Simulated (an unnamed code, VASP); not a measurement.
# SnTeSe: VASP beside the unnamed code

Aim: how closely do two programs agree when they are given the same cell, functional and k mesh? The cell is taken from a series of runs on this material, whose earlier steps may have relaxed, scaled, displaced or heated it; both programs get it as it stands.

Calculated with the unnamed code; plane waves, with VASP 6.6.1 beside it; PBE.

## 1. Set-up

The cell holds 3 atoms: 1 Sn, 1 Se and 1 Te. Cell: a = 4.152 Å, b = 4.033 Å, c = 30.000 Å, α = 90.0°, β = 90.0°, γ = 121.0°. Vacuum lies along c.

## 2. VASP: zone-centre phonons, PBE

Second derivatives magnify differences that forces hide, and they need a tight electronic threshold.

Lines of VASP's logs that name or quote its potential files are left out.

The input, INCAR:

```
SYSTEM = SnTeSe
PREC = Accurate
ENCUT = 500
EDIFF = 1E-08
NELM = 120
ISMEAR = 1
SIGMA = 0.2
LREAL = .FALSE.
ALGO = Normal
GGA = PE
NBANDS = 19
LORBIT = 11
LWAVE = .FALSE.
LCHARG = .FALSE.
ISIF = 2
IBRION = 8
LASPH = .TRUE.
GGA_COMPAT = .FALSE.
NELMDL = -8
KPAR = 2
```

The input, POSCAR:

```
SnTeSe
1.0
    4.1523167699      0.0000000000      0.0000000000
   -2.0761583849      3.4577036608      0.0000000000
    0.0000000000      0.0000000000     30.0000000000
Sn Se Te
1 1 1
Direct
    0.0018140477      0.0036280953      0.3350889878
    0.3349293706      0.6698587410      0.3864588080
    0.6632565820      0.3265131638      0.2751188707
```

The input, KPOINTS:

```
Automatic mesh
0
Gamma
12 12 1
0 0 0
```

Potentials, in the order of the species: Sn_d, Se and Te (PBE family, release 64).

Launch:

```bash
$ mpirun -np 2 vasp_std
```

Numbers of over 12 decimals in the logs are rounded to 6 here.

The log of the run:

```text
[banner, memory and clock lines left out]
running    2 mpi-ranks, on    1 nodes
 distrk:  each k-point on    1 cores,    2 groups
 distr:  one band on    1 cores,    1 groups

 POSCAR found type information on POSCAR SnSeTe
 POSCAR found :  3 types and       3 ions
 LDA part: xc-table for (Slater+PW92), standard interpolation
 POSCAR, INCAR and KPOINTS ok, starting setup
 FFT: planning ... GRIDC
 FFT: planning ... GRID_SOFT
 FFT: planning ... GRID
 WAVECAR not read
 entering main loop
       N       E                     dE             d eps       ncg     rms          rms(c)
DAV:   1     0.165707986584E+03    0.16571E+03   -0.99062E+03  1970   0.961E+02
DAV:   2     0.721329991801E+01   -0.15849E+03   -0.15543E+03  2228   0.209E+02
DAV:   3    -0.106175337431E+02   -0.17831E+02   -0.17736E+02  2082   0.805E+01
DAV:   4    -0.111784205267E+02   -0.56089E+00   -0.55971E+00  2327   0.171E+01
DAV:   5    -0.111904564925E+02   -0.12036E-01   -0.12036E-01  2398   0.232E+00
DAV:   6    -0.111905903379E+02   -0.13385E-03   -0.13384E-03  2401   0.225E-01
DAV:   7    -0.111905954816E+02   -0.51437E-05   -0.51434E-05  2476   0.382E-02
DAV:   8    -0.111905955666E+02   -0.84947E-07   -0.84975E-07  2412   0.489E-03    0.549E+00
DAV:   9    -0.109958874930E+02    0.19471E+00   -0.64792E-01  2096   0.638E+00    0.336E+00
DAV:  10    -0.109927291796E+02    0.31583E-02   -0.28297E-01  1769   0.313E+00    0.855E-01
DAV:  11    -0.109874885749E+02    0.52406E-02   -0.54619E-02  2106   0.135E+00    0.312E-01
DAV:  12    -0.109867984307E+02    0.69014E-03   -0.42524E-03  2016   0.512E-01    0.210E-01
DAV:  13    -0.109868652575E+02   -0.66827E-04   -0.15682E-03  1960   0.189E-01    0.737E-02
DAV:  14    -0.109868515445E+02    0.13713E-04   -0.44975E-04  2140   0.104E-01    0.281E-02
[...]
DAV:  23    -0.109870412474E+02   -0.15038E-05   -0.10227E-08  1859   0.557E-04    0.270E-04
DAV:  24    -0.109870430938E+02   -0.18463E-05   -0.42867E-08  1714   0.564E-04    0.139E-04
DAV:  25    -0.109870435689E+02   -0.47514E-06   -0.28967E-09  1880   0.218E-04    0.127E-04
DAV:  26    -0.109870439925E+02   -0.42362E-06   -0.18643E-09  1523   0.166E-04    0.528E-05
DAV:  27    -0.109870442307E+02   -0.23814E-06   -0.45973E-10  1644   0.110E-04    0.575E-05
DAV:  28    -0.109870443084E+02   -0.77708E-07    0.84047E-10  1714   0.698E-05    0.217E-05
DAV:  29    -0.109870443524E+02   -0.44015E-07    0.10197E-09  1622   0.559E-05    0.122E-05
DAV:  30    -0.109870443618E+02   -0.94192E-08    0.12648E-09  1641   0.267E-05
   1 F= -.10987044E+02 E0= -.10987150E+02  d E =0.317902E-03
 Linear response reoptimize wavefunctions to high precision
DAV:   1    -0.109870443661E+02   -0.42423E-08    0.12909E-09  1710   0.145E-05
DAV:   2    -0.109870443660E+02    0.14552E-10    0.13080E-09  1183   0.427E-06
DAV:   3    -0.109870443660E+02   -0.72760E-11    0.13025E-09  1159   0.265E-06
 Linear response DOF=           9
 Linear response progress:
  Degree of freedom:   1/  9
       N       E                     dE             d eps       ncg     rms          rms(c)
RMM:   1    -0.210536090140E+00   -0.21054E+00    0.57980E-01  3326   0.123E+01
RMM:   2    -0.215981685402E+00   -0.54456E-02   -0.14518E-02  5099   0.856E-01    0.799E-02
RMM:   3    -0.215869576651E+00    0.11211E-03   -0.12193E-03  5566   0.243E-01    0.420E-02
RMM:   4    -0.215645880531E+00    0.22370E-03   -0.13094E-04  5713   0.794E-02    0.203E-02
RMM:   5    -0.215526840448E+00    0.11904E-03   -0.22320E-05  5545   0.337E-02    0.540E-03
RMM:   6    -0.215528268686E+00   -0.14282E-05   -0.40713E-06  6291   0.129E-02    0.278E-03
RMM:   7    -0.215536950972E+00   -0.86823E-05   -0.21788E-07  5958   0.498E-03    0.262E-04
RMM:   8    -0.215536690862E+00    0.26011E-06   -0.43899E-08  6336   0.204E-03    0.234E-04
RMM:   9    -0.215538246799E+00   -0.15559E-05   -0.36929E-09  6076   0.912E-04    0.445E-05
RMM:  10    -0.215538232770E+00    0.14029E-07    0.66215E-08  6516   0.426E-04    0.159E-05
RMM:  11    -0.215538230548E+00    0.22216E-08    0.61022E-09  6375   0.206E-04    0.131E-05
 first order change of Fermi-energy   0.10881E-03
 force on displaced ion       1 direction 1 :  -2.804  -0.001  -0.000
 Linear response progress:
  Degree of freedom:   2/  9
[...]
RMM:  13    -0.236558378554E+00    0.97399E-06    0.43525E-08  3309   0.373E-04    0.353E-05
RMM:  14    -0.236558478284E+00   -0.99731E-07    0.14080E-07  3521   0.118E-04    0.158E-05
RMM:  15    -0.236558473938E+00    0.43457E-08    0.52574E-08  3631   0.561E-05    0.758E-06
 first order change of Fermi-energy   0.12385E+01
 force on displaced ion       1 direction 3 :  -0.000  -0.252 -10.346
 Linear response progress:
  Degree of freedom:   4/  9
       N       E                     dE             d eps       ncg     rms          rms(c)
RMM:   1    -0.810833672900E-01   -0.81083E-01    0.82662E-02  6430   0.134E+00
RMM:   2    -0.802339968043E-01    0.84937E-03   -0.26751E-03  4797   0.256E-01    0.838E-02
RMM:   3    -0.804062521228E-01   -0.17226E-03   -0.18368E-04  5404   0.745E-02    0.438E-02
RMM:   4    -0.806641815102E-01   -0.25793E-03   -0.58640E-05  5480   0.429E-02    0.731E-03
RMM:   5    -0.806834771878E-01   -0.19296E-04   -0.49980E-06  5878   0.133E-02    0.354E-03
RMM:   6    -0.806784979496E-01    0.49792E-05   -0.36358E-07  5712   0.348E-03    0.116E-03
[...]
Degree of freedom:   6/  9
       N       E                     dE             d eps       ncg     rms          rms(c)
RMM:   1    -0.110796097066E+00   -0.11080E+00    0.81981E-02  3724   0.139E+00
RMM:   2    -0.109270202341E+00    0.15259E-02   -0.24451E-03  2927   0.237E-01    0.777E-02
RMM:   3    -0.109053496553E+00    0.21671E-03   -0.23046E-04  3175   0.799E-02    0.403E-02
RMM:   4    -0.109014661217E+00    0.38835E-04   -0.54874E-05  3109   0.374E-02    0.245E-02
RMM:   5    -0.108995487494E+00    0.19174E-04   -0.29704E-05  3166   0.292E-02    0.835E-03
RMM:   6    -0.108991930409E+00    0.35571E-05   -0.23240E-06  3325   0.951E-03    0.366E-03
RMM:   7    -0.108990854412E+00    0.10760E-05   -0.43243E-07  3167   0.365E-03    0.862E-04
RMM:   8    -0.108992688153E+00   -0.18337E-05   -0.43820E-08  3081   0.136E-03    0.379E-04
RMM:   9    -0.108994145284E+00   -0.14571E-05   -0.98084E-08  3317   0.812E-04    0.174E-04
RMM:  10    -0.108995257433E+00   -0.11121E-05   -0.24069E-07  3309   0.515E-04    0.892E-05
RMM:  11    -0.108996821358E+00   -0.15639E-05   -0.57495E-08  3159   0.482E-04    0.684E-05
RMM:  12    -0.108997540464E+00   -0.71911E-06   -0.91760E-08  3325   0.286E-04    0.377E-05
RMM:  13    -0.108997594962E+00   -0.54498E-07   -0.16529E-07  3399   0.115E-04    0.214E-05
RMM:  14    -0.108997569493E+00    0.25469E-07   -0.11802E-08  3323   0.947E-05    0.107E-05
RMM:  15    -0.108997583989E+00   -0.14496E-07   -0.23681E-09  3405   0.408E-05    0.617E-06
RMM:  16    -0.108997606715E+00   -0.22726E-07   -0.42830E-08  3354   0.471E-05    0.433E-06
RMM:  17    -0.108997603667E+00    0.30476E-08    0.66450E-09  3218   0.177E-05    0.189E-06
 first order change of Fermi-energy  -0.23088E+00
 force on displaced ion       2 direction 3 :  -0.000  -0.307  -6.829
 Linear response progress:
  Degree of freedom:   7/  9
       N       E                     dE             d eps       ncg     rms          rms(c)
RMM:   1    -0.445946163793E-01   -0.44595E-01    0.33749E-02  6338   0.892E-01
RMM:   2    -0.443261974223E-01    0.26842E-03   -0.21318E-03  5022   0.233E-01    0.626E-02
RMM:   3    -0.444407056886E-01   -0.11451E-03   -0.14614E-04  5481   0.693E-02    0.429E-02
RMM:   4    -0.445642782853E-01   -0.12357E-03   -0.20772E-05  5585   0.284E-02    0.137E-02
RMM:   5    -0.446185501984E-01   -0.54272E-04   -0.23153E-06  5808   0.105E-02    0.309E-03
RMM:   6    -0.446204820840E-01   -0.19319E-05   -0.38117E-07  5642   0.373E-03    0.494E-04
RMM:   7    -0.446218262515E-01   -0.13442E-05   -0.22863E-07  5885   0.988E-04    0.223E-04
RMM:   8    -0.446225845904E-01   -0.75834E-06   -0.36320E-08  5595   0.368E-04    0.419E-05
RMM:   9    -0.446226266811E-01   -0.42091E-07    0.81189E-08  6348   0.116E-04    0.199E-05
RMM:  10    -0.446225909810E-01    0.35700E-07   -0.67980E-08  5652   0.469E-05    0.713E-06
RMM:  11    -0.446226259962E-01   -0.35015E-07   -0.58437E-08  6359   0.154E-05    0.310E-06
RMM:  12    -0.446226438957E-01   -0.17899E-07    0.14285E-08  5609   0.630E-06    0.725E-07
RMM:  13    -0.446226460023E-01   -0.21066E-08    0.18691E-08  4845   0.309E-06    0.361E-07
 first order change of Fermi-energy  -0.15124E-03
 force on displaced ion       3 direction 1 :  -1.965   0.002   0.001
 Linear response progress:
  Degree of freedom:   8/  9
       N       E                     dE             d eps       ncg     rms          rms(c)
RMM:   1    -0.438437695680E-01   -0.43844E-01    0.32337E-02  3685   0.880E-01
RMM:   2    -0.436794899048E-01    0.16428E-03   -0.20195E-03  2921   0.230E-01    0.634E-02
RMM:   3    -0.437945009810E-01   -0.11501E-03   -0.14006E-04  3241   0.686E-02    0.416E-02
RMM:   4    -0.439191569367E-01   -0.12466E-03   -0.22002E-05  3236   0.283E-02    0.133E-02
RMM:   5    -0.439741274194E-01   -0.54970E-04   -0.28776E-06  3344   0.111E-02    0.357E-03
RMM:   6    -0.439735470830E-01    0.58034E-06   -0.31564E-07  3185   0.338E-03    0.203E-03
RMM:   7    -0.439757089705E-01   -0.21619E-05   -0.20393E-07  3238   0.207E-03    0.348E-04
RMM:   8    -0.439771655154E-01   -0.14565E-05    0.19339E-08  3326   0.588E-04    0.169E-04
RMM:   9    -0.439777220769E-01   -0.55656E-06    0.10835E-07  3314   0.275E-04    0.321E-05
RMM:  10    -0.439777132236E-01    0.88533E-08    0.15384E-07  3564   0.935E-05    0.190E-05
RMM:  11    -0.439777035680E-01    0.96557E-08   -0.32334E-08  3438   0.542E-05    0.112E-05
 first order change of Fermi-energy  -0.20782E+00
 force on displaced ion       3 direction 2 :  -0.000  -1.824   0.211
 Linear response progress:
  Degree of freedom:   9/  9
       N       E                     dE             d eps       ncg     rms          rms(c)
RMM:   1    -0.744774699014E-01   -0.74477E-01    0.45497E-02  3705   0.983E-01
RMM:   2    -0.739461904287E-01    0.53128E-03   -0.20471E-03  3091   0.218E-01    0.896E-02
RMM:   3    -0.737684616658E-01    0.17773E-03   -0.21907E-04  3132   0.759E-02    0.567E-02
RMM:   4    -0.737962639702E-01   -0.27802E-04   -0.46914E-05  3040   0.331E-02    0.329E-02
RMM:   5    -0.737785052229E-01    0.17759E-04   -0.14350E-05  3169   0.206E-02    0.106E-02
RMM:   6    -0.737779010310E-01    0.60419E-06   -0.12003E-06  3128   0.694E-03    0.685E-03
RMM:   7    -0.737776010796E-01    0.29995E-06   -0.42415E-07  3162   0.395E-03    0.158E-03
RMM:   8    -0.737785768931E-01   -0.97581E-06    0.26884E-08  3184   0.127E-03    0.576E-04
RMM:   9    -0.737810266949E-01   -0.24498E-05   -0.65690E-08  3281   0.907E-04    0.379E-04
RMM:  10    -0.737819159488E-01   -0.88925E-06   -0.57580E-08  3503   0.356E-04    0.221E-04
RMM:  11    -0.737836479987E-01   -0.17320E-05   -0.22596E-07  3176   0.516E-04    0.112E-04
RMM:  12    -0.737837160990E-01   -0.68100E-07   -0.50502E-07  3500   0.164E-04    0.508E-05
RMM:  13    -0.737840388431E-01   -0.32274E-06   -0.16714E-07  3413   0.222E-04    0.286E-05
RMM:  14    -0.737840458123E-01   -0.69692E-08    0.24427E-07  3387   0.734E-05    0.260E-05
RMM:  15    -0.737840293069E-01    0.16505E-07   -0.77151E-08  3269   0.888E-05    0.156E-05
RMM:  16    -0.737840498652E-01   -0.20558E-07    0.78958E-08  3251   0.310E-05    0.105E-05
RMM:  17    -0.737840795262E-01   -0.29661E-07   -0.33799E-08  3283   0.381E-05    0.299E-06
RMM:  18    -0.737840897084E-01   -0.10182E-07    0.58140E-08  3308   0.142E-05    0.183E-06
RMM:  19    -0.737840923940E-01   -0.26856E-08    0.68788E-09  3246   0.126E-05    0.276E-06
 first order change of Fermi-energy  -0.10081E+01
 force on displaced ion       3 direction 3 :   0.000   0.211  -5.311
 Linear response finished
```

Parts of OUTCAR (step 2):

```text
ion  position               nearest neighbor table
   1  0.002  0.004  0.335-   2 2.77   2 2.83   2 2.83   3 2.95   3 2.97   3 2.97
   2  0.335  0.670  0.386-   1 2.77   1 2.83   1 2.83
   3  0.663  0.327  0.275-   1 2.95   1 2.97   1 2.97

  LATTYP: Found a base centered orthorhombic cell.
 ALAT       =     4.1523167699
 B/A-ratio  =     1.6654334688
 C/A-ratio  =     7.2248823157

 Subroutine GETGRP returns: Found  2 space group operations
 (whereof  2 operations were pure point group operations)

The static configuration has the point symmetry C_1h.

 Found     43 irreducible k-points:

   k-points           NKPTS =     43   k-points in BZ     NKDIM =     43   number of bands    NBANDS=     19

   dimension x,y,z NGX =    30 NGY =   30 NGZ =  224
   dimension x,y,z NGXF=    60 NGYF=   60 NGZF=  448

   ENCUT  =  500.0 eV  36.75 Ry    6.06 a.u.   7.57  7.35 54.70*2*pi/ulx,y,z

   NELECT =      26.0000    total number of electrons

 k-points in reciprocal lattice and weights: Automatic mesh
   0.00000000  0.00000000  0.00000000       0.007
   0.08333333  0.00000000  0.00000000       0.028
   0.16666667 -0.00000000  0.00000000       0.028
   0.25000000 -0.00000000  0.00000000       0.028
   0.33333333 -0.00000000  0.00000000       0.028
   0.41666667 -0.00000000  0.00000000       0.028
   0.50000000 -0.00000000  0.00000000       0.014
   0.00000000  0.08333333  0.00000000       0.014
   0.08333333  0.08333333  0.00000000       0.028
[...]
0.16666667  0.41666667  0.00000000       0.014
   0.00000000  0.50000000  0.00000000       0.007

 average (electrostatic) potential at core
       1-110.4470       2 -61.1924       3 -97.0983

  Total       -1.2761555     -0.6203085      0.0250039     -0.0000000      0.0018909      0.0000000
  in kB       -4.7469504     -2.3073783      0.0930076     -0.0000000      0.0070336      0.0000000
  external PRESSURE =      -2.3204404 kB  Pullay stress =       0.0000000 kB

  energy-cutoff  :      500.00
  volume of cell :      430.72
      direct lattice vectors                 reciprocal lattice vectors
     4.152316770  0.000000000  0.000000000     0.240829411  0.144604642  0.000000000
    -2.076158385  3.457703661  0.000000000     0.000000000  0.289209284  0.000000000
     0.000000000  0.000000000 30.000000000     0.000000000  0.000000000  0.033333333

 POSITION                                       TOTAL-FORCE (eV/Angst)
 -----------------------------------------------------------------------------------
      0.00000      0.01254     10.05267        -0.000000     -0.000092     -0.007368
      0.00000      2.31617     11.59376         0.000000      0.000763      0.015001
      2.07616      1.12899      8.25357        -0.000000     -0.000671     -0.007633
 -----------------------------------------------------------------------------------
    total drift:                               -0.000000     -0.000381     -0.000839

 Eigenvectors and eigenvalues of the dynamical matrix
 ----------------------------------------------------

   1 f  =    6.095005 THz    38.296049 2PiTHz  203.307497 cm-1    25.206906 meV
             X         Y         Z           dx          dy          dz
      0.000000  0.012545 10.052670    -0.000000   -0.037645   -0.727034
      0.000000  2.316173 11.593764     0.000000    0.057042    0.658559
      2.076158  1.128986  8.253566    -0.000000   -0.008581    0.181595

   2 f  =    3.953958 THz    24.843449 2PiTHz  131.889832 cm-1    16.352248 meV
             X         Y         Z           dx          dy          dz
      0.000000  0.012545 10.052670    -0.000000   -0.078651    0.325185
      0.000000  2.316173 11.593764     0.000000    0.023977    0.561222
      2.076158  1.128986  8.253566     0.000000    0.056511   -0.754540

   3 f  =    3.521886 THz    22.128664 2PiTHz  117.477482 cm-1    14.565345 meV
             X         Y         Z           dx          dy          dz
      0.000000  0.012545 10.052670    -0.000000   -0.749102    0.015981
      0.000000  2.316173 11.593764     0.000000    0.606260   -0.089866
      2.076158  1.128986  8.253566     0.000000    0.244661    0.055718

   4 f  =    3.057493 THz    19.210793 2PiTHz  101.986976 cm-1    12.644768 meV
             X         Y         Z           dx          dy          dz
      0.000000  0.012545 10.052670     0.763925   -0.000000    0.000000
      0.000000  2.316173 11.593764    -0.586634    0.000000   -0.000000
      2.076158  1.128986  8.253566    -0.268850    0.000000    0.000000

   5 f  =    2.404102 THz    15.105418 2PiTHz   80.192208 cm-1     9.942562 meV
             X         Y         Z           dx          dy          dz
      0.000000  0.012545 10.052670    -0.234711   -0.000000   -0.000000
      0.000000  2.316173 11.593764    -0.640681   -0.000000   -0.000000
      2.076158  1.128986  8.253566     0.731053    0.000000    0.000000

   6 f  =    2.227209 THz    13.993964 2PiTHz   74.291682 cm-1     9.210990 meV
             X         Y         Z           dx          dy          dz
      0.000000  0.012545 10.052670    -0.000000    0.258837    0.038972
      0.000000  2.316173 11.593764    -0.000000    0.621101    0.005816
      2.076158  1.128986  8.253566     0.000000   -0.737546   -0.041360

   7 f/i=    0.002606 THz     0.016374 2PiTHz    0.086927 cm-1     0.010778 meV
             X         Y         Z           dx          dy          dz
      0.000000  0.012545 10.052670    -0.000000   -0.602224   -0.039787
      0.000000  2.316173 11.593764    -0.000000   -0.491705   -0.032582
      2.076158  1.128986  8.253566    -0.000000   -0.625476   -0.041077

   8 f/i=    0.006478 THz     0.040703 2PiTHz    0.216086 cm-1     0.026791 meV
             X         Y         Z           dx          dy          dz
      0.000000  0.012545 10.052670     0.000000   -0.039655    0.601930
      0.000000  2.316173 11.593764     0.000000   -0.032865    0.492096
      2.076158  1.128986  8.253566     0.000000   -0.040981    0.625452

   9 f/i=    0.012510 THz     0.078602 2PiTHz    0.417288 cm-1     0.051737 meV
             X         Y         Z           dx          dy          dz
      0.000000  0.012545 10.052670     0.601107   -0.000000   -0.000000
      0.000000  2.316173 11.593764     0.495368   -0.000000   -0.000000
      2.076158  1.128986  8.253566     0.627121   -0.000000   -0.000000

 ELASTIC MODULI CONTR FROM IONIC RELAXATION (kBar)
 Direction    XX          YY          ZZ          XY          YZ          ZX
 --------------------------------------------------------------------------------
 XX         -26.5418    -27.6021    -59.4451     -0.0000      3.0622      0.0000
 YY         -27.6021    -51.1481    -71.0687     -0.0000    -10.3504     -0.0000
 ZZ         -59.4451    -71.0687   -141.0788     -0.0000      1.3204      0.0000
 XY          -0.0000     -0.0000     -0.0000     -7.9270     -0.0000     -3.4129
 YZ           3.0622    -10.3504      1.3204     -0.0000    -15.9073     -0.0000
 ZX           0.0000     -0.0000      0.0000     -3.4129     -0.0000    -61.1649
 --------------------------------------------------------------------------------
```

(Part 1 of 2 ends here.)

[Lines on the potential files, build, host, timing and source positions are cut from VASP's logs without a mark.]

[Logs are printed without paths, hosts, clocks, repeated set-up lines and the standing remarks that a program may print on its own settings, such as how far it seeks lower states.]

[Hosts, paths, dates, database ids (printed as entryN), source tags and the programs' standing remarks are cut or masked in the printed files.]

[VASP runs that did not converge can be left out without a line of their own.]
